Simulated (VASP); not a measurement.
```
YAs
1.0
    0.00000     3.23591     3.23591
    3.23591     0.00000     3.23591
    3.23591     3.23591     0.00000
Y As
1 1
Direct
  0.00000   0.00000   0.00000
  0.25000   0.25000   0.25000
```

All values below come from PBE GGA, VASP's PBE PAW potentials (set 64) (plane waves; VASP). Settings: 400 eV cut-off, 8×8×8 Γ-centred mesh, tetrahedra with Blöchl corrections, potentials Y_sv As.

Q: Tabulate the total density of states (states/eV per cell) against energy (eV; zero at the valence-band maximum or, without a gap, the Fermi level).

A: 
```
E (eV)  DOS (states/eV)
------  ---------------
-9.95              0.00
-9.72              0.00
-9.49              0.00
-9.14              0.00
-8.91              0.83
-8.68              2.57
-8.45              5.83
-8.22              0.00
-7.98              0.00
-7.64              0.00
-7.40              0.00
-7.17              0.00
-6.94              0.00
-6.71              0.00
-6.36              0.00
-6.13              0.00
-5.90              0.00
-5.67              0.00
-5.43              0.00
-5.09              0.00
-4.86              0.00
-4.62              0.00
-4.39              0.00
-4.16              0.00
-3.93              0.00
-3.58              0.00
-3.35              0.00
-3.12              0.00
-2.89              0.00
-2.65              0.00
-2.31              0.00
-2.07              0.00
-1.84              0.87
-1.61              5.46
-1.38              2.77
-1.03              0.65
-0.80              2.60
-0.57              6.67
-0.34              5.06
-0.10              3.52
0.13               0.00
0.47               0.00
0.71               0.00
0.94               0.00
1.17               0.00
1.40               0.00
1.75               1.38
1.98               1.27
2.21               1.28
2.44               1.22
2.68               1.55
3.02               1.24
3.26               5.86
3.49               2.44
3.72               4.96
3.95               2.91
4.18               0.42
4.53               0.81
4.76               1.80
4.99               3.73
```
Within 2 eV below the valence-band maximum the largest weight inside VASP's projection spheres is As p, then Y d.

The structure was generated: YAs was put into the zinc blende type (F-43m), which need not be its known phase. It was relaxed first, which changed the volume by -25 %.
